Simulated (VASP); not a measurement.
Computed with AM05 GGA, VASP's PBE PAW potentials (set 64) (plane waves; VASP 6.6.1).

Input for VASP

INCAR:
```
# general
SYSTEM  = Yb
PREC    = Accurate
ENCUT   = 520
LREAL   = F
LASPH   = T

# electronic loop
EDIFF   = 1E-6
NELM    = 100
ALGO    = Normal
LMAXMIX = 6

# smearing
ISMEAR  = 1
SIGMA   = 0.1

# functional
GGA     = AM

# ions
IBRION  = 2
NSW     = 60
ISIF    = 3
EDIFFG  = -0.01

# output
LWAVE   = F
LCHARG  = F
```

**KPOINTS**
```
Automatic mesh
0
Gamma
11 11 11
0 0 0
```

POSCAR:
```
Yb
1
   -0.0000000000     2.6628032134     2.6628032134
    2.6628032134    -0.0000000000     2.6628032134
    2.6628032134     2.6628032134    -0.0000000000
Yb
1
Direct
  0.0000000000   0.0000000000   0.0000000000
```

POTCAR, in this order: Yb_2 (PBE.64 set). Program: vasp_std.

What VASP printed:

File OSZICAR:
```
       N       E                     dE             d eps       ncg     rms          rms(c)
DAV:   1     0.307961736863E+01    0.30796E+01   -0.44834E+03   912   0.871E+02
DAV:   2    -0.151454823033E+01   -0.45942E+01   -0.45217E+01  1184   0.518E+01
DAV:   3    -0.154265022330E+01   -0.28102E-01   -0.28106E-01  1184   0.438E+00
DAV:   4    -0.154273259881E+01   -0.82376E-04   -0.82376E-04  1280   0.176E-01
DAV:   5    -0.154273261956E+01   -0.20751E-07   -0.20805E-07  1176   0.367E-03    0.816E+00
DAV:   6    -0.155007731759E+01   -0.73447E-02   -0.13802E-03  1144   0.361E-01    0.489E+00
DAV:   7    -0.155316134380E+01   -0.30840E-02   -0.41320E-03  1080   0.587E-01    0.473E-02
DAV:   8    -0.155315108166E+01    0.10262E-04   -0.55970E-05  1072   0.725E-02    0.124E-02
DAV:   9    -0.155315056019E+01    0.52148E-06   -0.10168E-05  1152   0.323E-02    0.237E-03
DAV:  10    -0.155315026484E+01    0.29534E-06   -0.10632E-06   776   0.855E-03
   1 F= -.15531503E+01 E0= -.15533570E+01  d E =-.155315E+01
```

### OUTCAR
```
------------------------ aborting loop because EDIFF is reached ----------------------------------------
  FORCE on cell =-STRESS in cart. coord.  units (eV):
  Direction    XX          YY          ZZ          XY          YZ          ZX
  --------------------------------------------------------------------------------------
  Total       -0.0054003     -0.0054003     -0.0054003      0.0000000      0.0000000     -0.0000000
  in kB       -0.2291300     -0.2291300     -0.2291300      0.0000000      0.0000000     -0.0000000
  external PRESSURE =      -0.2291300 kB  Pullay stress =       0.0000000 kB
  volume of cell :       37.76
      direct lattice vectors                 reciprocal lattice vectors
     0.000000000  2.662803213  2.662803213    -0.187772043  0.187772043  0.187772043
     2.662803213  0.000000000  2.662803213     0.187772043 -0.187772043  0.187772043
     2.662803213  2.662803213  0.000000000     0.187772043  0.187772043 -0.187772043
 POSITION                                       TOTAL-FORCE (eV/Angst)
 -----------------------------------------------------------------------------------
      0.00000      0.00000      0.00000         0.000000      0.000000      0.000000
 -----------------------------------------------------------------------------------
    total drift:                               -0.000000      0.000000      0.000000
  FREE ENERGIE OF THE ION-ELECTRON SYSTEM (eV)
  ---------------------------------------------------
  free  energy   TOTEN  =        -1.5531502648 eV

  energy  without entropy=       -1.5537704152  energy(sigma->0) =       -1.55335698

 reached required accuracy - stopping structural energy minimisation
```
(Selected blocks of OUTCAR.)

The 4f electrons are frozen in the core of the lanthanide potential, so the 4f levels are missing from the bands. In divalent Yb this shell is full and carries no magnetic moment.

The compound is Yb in the fcc structure. It was relaxed first, which changed the volume by -8 %. The start is the result of an earlier pass.
